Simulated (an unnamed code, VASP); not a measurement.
# AlGaAs2: VASP beside the unnamed code

Aim: how closely do two programs agree when they are given the same cell, functional and k mesh? Of the first pair: The structure shown is the start of the unnamed-code relaxation below; VASP solves that cell, so the two are compared at the walk's first step.

Method: plane waves, with VASP 6.6.1 beside it; LDA, in the unnamed code.

## (1) The starting structure

The cell holds 16 atoms: 4 Al, 8 As and 4 Ga. Its edges and angles: a = 4.003 Å, b = 4.003 Å, c = 22.613 Å, α = 90.0°, β = 90.0°, γ = 90.0°. It derives from AlAs and GaAs. As first built, before any earlier steps moved the atoms or strained the cell (in the runner's words): kind superlattice; a AlAs; b GaAs; planes_each 8; in_plane_lattice_ang 5.6608. The structure's axis is c.

## (2) the unnamed code: relaxation, LDA

The unnamed code runs on its default PAW (the set named soft_2) files.

The two programs are compared at the cell with which this relaxation starts, whose forces are those of its first step.

The input, input.yaml:

```yaml
crystal:
  lattice:
    - [4.0027900669, 0.0, 0.0]
    - [0.0, 4.0027900669, 0.0]
    - [0.0, 0.0, 22.61338]
  atoms:
    - { symbol: Al, position: [0.0, 0.0, 0.0] }
    - { symbol: As, position: [0.5, 0.0, 0.062582418] }
    - { symbol: Al, position: [0.5, 0.5, 0.125164836] }
    - { symbol: As, position: [0.0, 0.5, 0.1877472541] }
    - { symbol: Al, position: [0.0, 0.0, 0.2503296721] }
    - { symbol: As, position: [0.5, 0.0, 0.3129120901] }
    - { symbol: Al, position: [0.5, 0.5, 0.3754945081] }
    - { symbol: As, position: [0.0, 0.5, 0.4380769261] }
    - { symbol: Ga, position: [0.0, 0.0, 0.5006593442] }
    - { symbol: As, position: [0.5, 0.0, 0.5630769261] }
    - { symbol: Ga, position: [0.5, 0.5, 0.6254945081] }
    - { symbol: As, position: [0.0, 0.5, 0.6879120901] }
    - { symbol: Ga, position: [0.0, 0.0, 0.7503296721] }
    - { symbol: As, position: [0.5, 0.0, 0.8127472541] }
    - { symbol: Ga, position: [0.5, 0.5, 0.875164836] }
    - { symbol: As, position: [0.0, 0.5, 0.937582418] }
kpoints:
  mp_grid: { grid: [6, 6, 1] }
scf:
  occupations: { method: fermi_dirac, width: 0.02 }
  n_extra_bands: 16
hamiltonian:
  xc: lda
  pseudopotentials: { kind: paw }
output:
  forces: true
relax:
  f_tol: 0.03
  max_steps: 40
  cell: { fix: [a, b, angles] }
```

The run is started by

```bash
$ dft run input.yaml --threads 4 --pin off --max-ram 10240MiB --backend cpu --events-out ev --progress --plain --runs-dir out
```

Numbers of over 12 decimals in the logs are rounded to 6 here.

The program printed:

```text
scf.n_extra_bands = 16 over 92 filled bands (N_el = 184.0): the run solves 108 bands
Engine: dft, aarch64-unknown-linux-gnu
Pseudopotentials: kind: paw
Pseudopotential: Al, paw, valence charge 3, recommended cutoff 420 eV (normal), Al.paw
Pseudopotential: As, paw, valence charge 15, recommended cutoff 420 eV (normal), As.paw
Pseudopotential: Ga, paw, valence charge 13, recommended cutoff 420 eV (normal), Ga.paw
Functional definition: SPW92
  exchange = slater_x
  correlation = pw_c
Crystal: 16 atoms, lattice volume = 362.319 Å³
Basis set: ecut = 420 eV, 7091 PW (Γ)
Bands: 108, of which v1, the nominal top of the filled ones, is band 92 counted from 1 (91 counted from 0)
Symmetry: 4 space group operations
Space group: Pmm2 (ITA 25), of the structure as read, at distance tolerance 7.1e-5 Å
k-points: 16 of 36
Non-local potential: Al, projectors of the file, l = 0: 2, l = 1: 2, l = 2: 1
Non-local potential: As, projectors of the file, l = 0: 2, l = 1: 2, l = 2: 3, l = 3: 1
Non-local potential: Ga, projectors of the file, l = 0: 2, l = 1: 2, l = 2: 3, l = 3: 1
PAW form: soft (Blöchl's): semilocal exchange-correlation on the pseudo side does not see the compensation charge
PAW frozen core: Al, regenerated for the run's functional, and the local potential with it (the file was generated under x = pbe(κ = 0.804, μ = 0.219515), c = pbe(β = 0.066725))
PAW frozen core: As, regenerated for the run's functional, and the local potential with it (the file was generated under x = pbe(κ = 0.804, μ = 0.219515), c = pbe(β = 0.066725))
PAW frozen core: Ga, regenerated for the run's functional, and the local potential with it (the file was generated under x = pbe(κ = 0.804, μ = 0.219515), c = pbe(β = 0.066725))
PAW one-centre angular grid: Al, 110 points (default); XC on 64 Gauss nodes
PAW one-centre angular grid: As, 590 points (default); XC on 64 Gauss nodes
PAW one-centre angular grid: Ga, 590 points (default); XC on 64 Gauss nodes
Initial density: superposition of atomic densities (neutral atoms: chi_scale 0, normalization atom), corrected by the library's trained network
Initial wavefunctions: pseudopotential atomic-orbital guess
Functional: x = slater, c = lda
SCF iter   1: F=—  HF=-55075.056917 eV  |F-HF|=—  |Δ(HF+E_count)|=         —  Δρ=4.50e-3  dr2=4.63e-2  ethr=1.77e-3  ⟨swp⟩=6.3  Hψ=6313  notcnv=0  defer=6
preconditioner: auto → Resta (q_TF=auto, 2.437 Å⁻¹)  ε∞=3.7  [insulator: Δε(μ)=0.894 eV  Ē_g=12.133 eV  σ=0.020 eV  W_gap=1.00  n_scr=96 (ndim 8)  ℏωp=19.9 eV  f_vac=0.038  D(μ)=0.00/eV (n_scr^D=0)  ε∞_Penn≈3.7]
SCF iter   2: F=—  HF=-55075.038964 eV  |F-HF|=—  |Δ(HF+E_count)|=   1.80e-2  Δρ=2.57e-3  dr2=1.33e-2  ethr=2.52e-5  ⟨swp⟩=3.0  Hψ=3584  notcnv=0  defer=144
SCF iter   3: F=—  HF=-55075.037586 eV  |F-HF|=—  |Δ(HF+E_count)|=   1.38e-3  Δρ=5.08e-4  dr2=1.58e-3  ethr=7.23e-6  ⟨swp⟩=2.0  Hψ=2139  notcnv=0  defer=144
SCF iter   4: F=—  HF=-55075.037334 eV  |F-HF|=—  |Δ(HF+E_count)|=   2.52e-4  Δρ=1.79e-4  dr2=3.51e-4  ethr=8.61e-7  ⟨swp⟩=2.0  Hψ=3060  notcnv=0  defer=144
SCF iter   5: F=—  HF=-55075.037284 eV  |F-HF|=—  |Δ(HF+E_count)|=   4.96e-5  Δρ=7.36e-5  dr2=2.81e-5  ethr=1.91e-7  ⟨swp⟩=2.0  Hψ=2416  notcnv=0  defer=144
SCF iter   6: F=—  HF=-55075.037368 eV  |F-HF|=—  |Δ(HF+E_count)|=   8.40e-5  Δρ=3.15e-5  dr2=1.71e-5  ethr=1.53e-8  ⟨swp⟩=2.0  Hψ=3097  notcnv=0  defer=144
SCF iter   7: F=—  HF=-55075.037366 eV  |F-HF|=—  |Δ(HF+E_count)|=   2.22e-6  Δρ=1.20e-5  dr2=4.89e-7  ethr=9.30e-9  ⟨swp⟩=2.0  Hψ=2416  notcnv=0  defer=144
SCF iter   8: F=—  HF=-55075.037366 eV  |F-HF|=—  |Δ(HF+E_count)|=   2.58e-8  Δρ=3.84e-6  dr2=6.23e-8  ethr=5.43e-11  ⟨swp⟩=4.1  Hψ=6212  notcnv=0
SCF iter   9: F=-55075.037366 eV  HF=-55075.037366 eV  |F-HF|=4.65e-9  |Δ(HF+E_count)|=   3.17e-8  Δρ=1.05e-6  dr2=3.13e-9  ethr=3.38e-11  ⟨swp⟩=4.0  Hψ=5897  notcnv=0
SCF 1 converged in 9 iterations: F = -55075.037366 eV  dr2 = 3.13e-9
  greatest PAW one-centre occupation: 0.999 electrons in one spin orbital (limit 2), on the As atom at site 11 (counted from 0), in its partial waves of l = 2
relax step   1: F+E_penalty+E_count = -55075.03736583 eV  Δ(F+E_penalty+E_count) = +0.000e0 eV  max|allowed force component| = 3.586e-2 eV/Å  Δτ_max = 0.0000 Å  P = -1.597 GPa  Ω = 362.319 Å³  fix = [a, b, alpha, beta, gamma]  reactions: a -1.556, b -1.555 GPa  (9 SCF iters, dr2 threshold 1.00e-7 eV, accepted)
[...]
relax step   2: F+E_penalty+E_count = -55075.06854415 eV  Δ(F+E_penalty+E_count) = -3.118e-2 eV  max|allowed force component| = 9.984e-3 eV/Å  Δτ_max = 0.0184 Å  P = -0.473 GPa  Ω = 356.533 Å³  energy of the carried Pulay correction = +1.124e-3 eV  fix = [a, b, alpha, beta, gamma]  reactions: a -0.747, b -0.748 GPa  (6 SCF iters, dr2 threshold 1.60e-6 eV, accepted)
[...]
relax step   3: F+E_penalty+E_count = -55075.06860722 eV  Δ(F+E_penalty+E_count) = -6.307e-5 eV  max|allowed force component| = 2.025e-3 eV/Å  Δτ_max = 0.0040 Å  P = -0.522 GPa  Ω = 356.779 Å³  energy of the carried Pulay correction = +1.076e-3 eV  fix = [a, b, alpha, beta, gamma]  reactions: a -0.783, b -0.783 GPa  (6 SCF iters, dr2 threshold 1.48e-8 eV, accepted)
[...]
relax step   4: F+E_penalty+E_count = -55075.06763047 eV  Δ(F+E_penalty+E_count) = +9.767e-4 eV  max|allowed force component| = 2.061e-3 eV/Å  Δτ_max = 0.0000 Å  P = -0.524 GPa  Ω = 356.779 Å³  fix = [a, b, alpha, beta, gamma]  reactions: a -0.784, b -0.783 GPa  stress off target by 4.04e-3 GPa on what of the cell is left free  SCF on the basis re-selected at this cell (its energy is not comparable with the rows above)  (6 SCF iters)
basis re-selected at this cell: Δ(F+E_penalty+E_count) = +9.767e-4 eV, ΔP = -0.002 GPa vs the last step (what re-selecting the basis moved, of the pressure what is left beyond the Pulay correction that the steps carried, after the strain that the cell walked since its last selection, with what the two solves' SCF thresholds leave and, on support functions, any second-order correction that the steps lacked; it is no measure of the basis error at this ecutwfc). The dense FFT grid was sized anew with the basis: this SCF ran on 27×27×150 points, the steps before it on 27×27×160, so part of this shift can come from that change (see relax.cell in the input reference). [rest of the remark cut]
SCF converged after 6 iterations
Free energy (F): -55075.067630 eV
Harris-Foulkes:  -55075.067630 eV  (|F-HF|=2.18e-11)
Internal energy: -55075.067630 eV  (E = F + TS)
E sigma→0 (E₀):  -55075.067630 eV
Fermi energy:    7.743895 eV
--- Per-component energies (eV) ---
  E_band       = -2381.392341
  E_kinetic    = 1393.463464
  E_local      = -33299.841278  (includes V_loc(G=0)·N_el)
  E_nonlocal   = -3570.336562
  E_hartree    = 16974.222556
  E_xc         = -1066.822907
  E_vxc        = -991.786453  (∫ρ·V_xc dr)
  E_paw        = -23457.110254  (= ΣΔE_a)
  E_vpaw       = 138.663115  (= ΣTr[D̂ρ^β])
  E_aug_tail   = -0.000440  (compensation charges beyond the density's cutoff)
  E_ewald      = -12072.380836
  E_core_change = 23.738626  (= ΣΔE_core)
  E_smearing   = -0.000000  (= −TS)
  E_closure    = -0.000000  (closes the sum)
  Σ components = -55075.067630   (vs F -55075.067630, Δ=0.00e0)
--- Forces (eV/Å), atoms counted from 1 ---
  atom   1  Al     0.00000000     0.00000000    -0.00113535
  atom   2  As     0.00000000     0.00000000     0.00011219
  atom   3  Al     0.00000000     0.00000000     0.00058475
  atom   4  As     0.00000000     0.00000000    -0.00005098
  atom   5  Al     0.00000000     0.00000000    -0.00092000
  atom   6  As     0.00000000     0.00000000    -0.00001691
  atom   7  Al     0.00000000     0.00000000     0.00206001
  atom   8  As     0.00000000     0.00000000     0.00019437
  atom   9  Ga     0.00000000     0.00000000     0.00010455
  atom  10  As     0.00000000     0.00000000    -0.00025152
  atom  11  Ga     0.00000000     0.00000000    -0.00043601
  atom  12  As     0.00000000     0.00000000     0.00008783
  atom  13  Ga     0.00000000     0.00000000     0.00037340
  atom  14  As     0.00000000     0.00000000     0.00005387
  atom  15  Ga     0.00000000     0.00000000    -0.00053385
  atom  16  As     0.00000000     0.00000000    -0.00024062
  max |Σ_I F_I| component: 1.43e-5 eV/Å
--- Stress (GPa, compression-positive) ---
       -0.783542       0.000000       0.000000
        0.000000      -0.783468       0.000000
        0.000000       0.000000      -0.004044
  P = ⅓ Tr σ = -0.5237 GPa (-5.237 kbar)
--- Relaxed structure (3 steps of the walk, 3 accepted, 1 SCFs on fresh bases) ---
  F+E_penalty+E_count = -55075.06763047 eV   max|allowed force component| = 2.061e-3 eV/Å   (the final SCF, on the basis selected at the relaxed cell)
  cell:  # Å, volume = 356.7786 Å³
    - [4.0027900669, 0.0, 0.0]
    - [0.0, 4.0027900669, 0.0]
    - [0.0, 0.0, 22.267586]
  atoms:
    - { symbol: Al, position: [0.0, 0.0, -0.000481036] }
    - { symbol: As, position: [0.5, 0.0, 0.062264] }
    - { symbol: Al, position: [0.5, 0.5, 0.125045] }
    - { symbol: As, position: [0.0, 0.5, 0.187829] }
    - { symbol: Al, position: [0.0, 0.0, 0.250614] }
    - { symbol: As, position: [0.5, 0.0, 0.313392] }
    - { symbol: Al, position: [0.5, 0.5, 0.376135] }
    - { symbol: As, position: [0.0, 0.5, 0.438685] }
    - { symbol: Ga, position: [0.0, 0.0, 0.501161] }
    - { symbol: As, position: [0.5, 0.0, 0.563408] }
    - { symbol: Ga, position: [0.5, 0.5, 0.625606] }
    - { symbol: As, position: [0.0, 0.5, 0.687831] }
    - { symbol: Ga, position: [0.0, 0.0, 0.750056] }
    - { symbol: As, position: [0.5, 0.0, 0.812255] }
    - { symbol: Ga, position: [0.5, 0.5, 0.874501] }
    - { symbol: As, position: [0.0, 0.5, 0.936974] }
```

The job ended after 65 s (4 threads of Arm Neoverse V1, shared host; peak memory 1.2 GiB).

(Continued in part 2 of 2.)

[Lines on the potential files, build, host, timing and source positions are cut from VASP's logs without a mark.]

[Logs are printed without paths, hosts, clocks, repeated set-up lines and the standing remarks that a program may print on its own settings, such as how far it seeks lower states.]

[Hosts, paths, dates, database ids (printed as entryN), source tags and the programs' standing remarks are cut or masked in the printed files.]

[VASP runs that did not converge can be left out without a line of their own.]
